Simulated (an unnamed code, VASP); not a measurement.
# Te2Mo (2H-MoTe2 bilayer, 3R (AB)) in two plane-wave programs, part 2 of 2

Aim: how closely do two programs agree when they are given the same cell, functional and k mesh? The cell is taken from a series of runs on this material, whose earlier steps may have relaxed, scaled, displaced or heated it; both programs get it as it stands.

VASP 6.6.1 and the unnamed code.

So far: The structure; the unnamed code: single point, r2SCAN with D4; VASP: single point, r2SCAN with D4.

**3. VASP: single point, r2SCAN with D4 (continued)**

Level of this step: r2SCAN with D4, no spin polarisation; plane waves and PAW (Te, Mo_sv) (VASP).

Numbers of over 12 decimals in the logs are rounded to 6 here.

Parts of OUTCAR (step 3):

```text
ion  position               nearest neighbor table
   1  0.333  0.667  0.313-   5 2.72   5 2.72   5 2.72   2 3.58
   2  0.333  0.667  0.438-   5 2.72   5 2.72   5 2.72   1 3.58
   3  0.667  0.333  0.562-   6 2.72   6 2.72   6 2.72   4 3.58
   4  0.667  0.333  0.687-   6 2.72   6 2.72   6 2.72   3 3.58
   5  0.000  0.000  0.375-   2 2.72   2 2.72   2 2.72   1 2.72   1 2.72   1 2.72
   6  0.333  0.667  0.625-   4 2.72   4 2.72   4 2.72   3 2.72   3 2.72   3 2.72

  LATTYP: Found a hexagonal cell.
 ALAT       =     3.5476124168
 C/A-ratio  =     8.1038788219

 Subroutine GETGRP returns: Found  6 space group operations
 (whereof  6 operations were pure point group operations)

The static configuration has the point symmetry C_3v.

 Found     37 irreducible k-points:

   k-points           NKPTS =     37   k-points in BZ     NKDIM =     37   number of bands    NBANDS=     32

   dimension x,y,z NGX =    24 NGY =   24 NGZ =  200
   dimension x,y,z NGXF=    48 NGYF=   48 NGZF=  400

   ENCUT  =  440.0 eV  32.34 Ry    5.69 a.u.   6.07  6.07 49.17*2*pi/ulx,y,z

   NELECT =      52.0000    total number of electrons

 k-points in reciprocal lattice and weights: Automatic mesh
   0.00000000  0.00000000  0.00000000       0.003
   0.05555556 -0.00000000  0.00000000       0.019
   0.11111111 -0.00000000  0.00000000       0.019
   0.16666667 -0.00000000  0.00000000       0.019
   0.22222222 -0.00000000  0.00000000       0.019
   0.27777778  0.00000000  0.00000000       0.019
   0.33333333  0.00000000  0.00000000       0.019
   0.38888889 -0.00000000  0.00000000       0.019
   0.44444444 -0.00000000  0.00000000       0.019
[...]
0.33333333  0.27777778  0.00000000       0.037
   0.33333333  0.33333333  0.00000000       0.006

 dipolmoment           0.000000      0.000000     -0.003494 electrons x Angstroem

 average (electrostatic) potential at core
       1 -98.0050       2 -98.0064       3 -98.0600       4 -98.0613       5 -85.5566
       6 -85.6094

 E-fermi :   1.6111

 k-point     1 :       0.0000    0.0000    0.0000
  band No.  band energies     occupation
    ...
     22      -0.0090      2.00000
     23       0.0456      2.00000
     24       0.0456      2.00000
     25       0.4389      2.00000
     26       1.0817      2.00000
     27       4.2199      0.00000
     28       4.2199      0.00000
     29       4.3026      0.00000
     30       4.3026      0.00000
     31       4.5465      0.00000
    ...

 k-point     2 :       0.0556   -0.0000    0.0000
  band No.  band energies     occupation
    ...
     22      -0.0158      2.00000
     23       0.0273      2.00000
     24       0.1730      2.00000
     25       0.4486      2.00000
     26       1.0722      2.00000
     27       4.0331      0.00000
     28       4.1116      0.00000
     29       4.2547      0.00000
     30       4.2944      0.00000
     31       4.3388      0.00000
    ...

 k-point     3 :       0.1111   -0.0000    0.0000
  band No.  band energies     occupation
    ...
     22      -0.1833      2.00000
     23       0.0193      2.00000
     24       0.3024      2.00000
     25       0.4560      2.00000
     26       1.0093      2.00000
     27       3.6479      0.00000
     28       3.6907      0.00000
     29       3.7336      0.00000
     30       3.8560      0.00000
     31       4.1443      0.00000
    ...

  DFT-D4 for vdW energy calculation

  Edisp (eV):   -0.91298

  Total       3.01397     3.01397     4.03568    -0.00000    -0.00000     0.00000
  in kB      15.41050    15.41050    20.63454    -0.00000    -0.00000     0.00000
  external pressure =       17.15 kB  Pullay stress =        0.00 kB

  energy-cutoff  :      440.00
  volume of cell :      313.35
      direct lattice vectors                 reciprocal lattice vectors
     3.547612417  0.000000000  0.000000000     0.281879721  0.162743333  0.000000000
    -1.773806208  3.072322476  0.000000000     0.000000000  0.325486666  0.000000000
     0.000000000  0.000000000 28.749421133     0.000000000  0.000000000  0.034783309

 POSITION                                       TOTAL-FORCE (eV/Angst)
 -----------------------------------------------------------------------------------
     -0.00000      2.04821      9.00000        -0.000000      0.000000     -0.218166
     -0.00000      2.04821     12.58275        -0.000000     -0.000000      0.114433
      1.77381      1.02411     16.16643         0.000000     -0.000000     -0.118078
      1.77381      1.02411     19.74942        -0.000000     -0.000000      0.218050
      0.00000      0.00000     10.79197         0.000000      0.000000     -0.031745
     -0.00000      2.04821     17.95880         0.000000     -0.000000      0.035506
 -----------------------------------------------------------------------------------
    total drift:                                0.000001      0.000000      0.000037

  FREE ENERGIE OF THE ION-ELECTRON SYSTEM (eV)
  ---------------------------------------------------
  free  energy   TOTEN  =      -156.3467144620 eV

  energy  without entropy=     -156.3467144619  energy(sigma->0) =     -156.34671446

 vacuum level on the upper side and lower side of the slab         6.243         6.302

 total charge
# of ion       s       p       d       tot
------------------------------------------
    1        1.391   2.014   0.063   3.468
    2        1.394   2.006   0.065   3.465
    3        1.395   2.004   0.065   3.464
    4        1.391   2.014   0.063   3.468
    5        2.249   6.150   3.951  12.349
    6        2.249   6.149   3.951  12.349
--------------------------------------------------
tot         10.068  20.337   8.159  38.564

[... 3 further parts left out ...]
```

**4. Differences**

Known differences besides the potentials themselves: VASP keeps PBE cores, the unnamed code makes them for the functional; the data sets hold 92 valence electrons in the unnamed code (on its default PAW (the set named soft_2) files) and 52 in VASP; the cutoff is 500 eV in the unnamed code and 440 eV in VASP. Total energies have different zeros and are not compared.

Both answers:

| quantity | unnamed code | VASP | difference |
| --- | --- | --- | --- |
| gap on the k mesh (eV) | 1.100 | 1.059 | +0.041 |

A gap on the mesh is an upper bound, since the band edges may lie between its points. VASP's last cycles still show a density residual of 2e-02, so its state may not be settled. Where the cell holds vacuum, a pressure given here is an average over it and none of the material.

**5. What came out**

```yaml
difference_in_gap_on_the_k_mesh_single_point_r2scan_with_d4: 0.041 eV
```

In words: The difference in gap on the k mesh is 0.041 eV (single point, r2SCAN with D4), within the 0.08 eV picked in this series as the mark of a large difference. The data sets hold unlike numbers of valence electrons (92 in the unnamed code and 52 in VASP), so part of the differences may come from the potentials. Such differences can come from data sets, numerical settings and the points named under the comparisons, not from the functional's error against experiment.

[Lines on the potential files, build, host, timing and source positions are cut from VASP's logs without a mark.]

[Logs are printed without paths, hosts, clocks, repeated set-up lines and the standing remarks that a program may print on its own settings, such as how far it seeks lower states.]

[Hosts, paths, dates, database ids (printed as entryN), source tags and the programs' standing remarks are cut or masked in the printed files.]

[VASP runs that did not converge can be left out without a line of their own.]
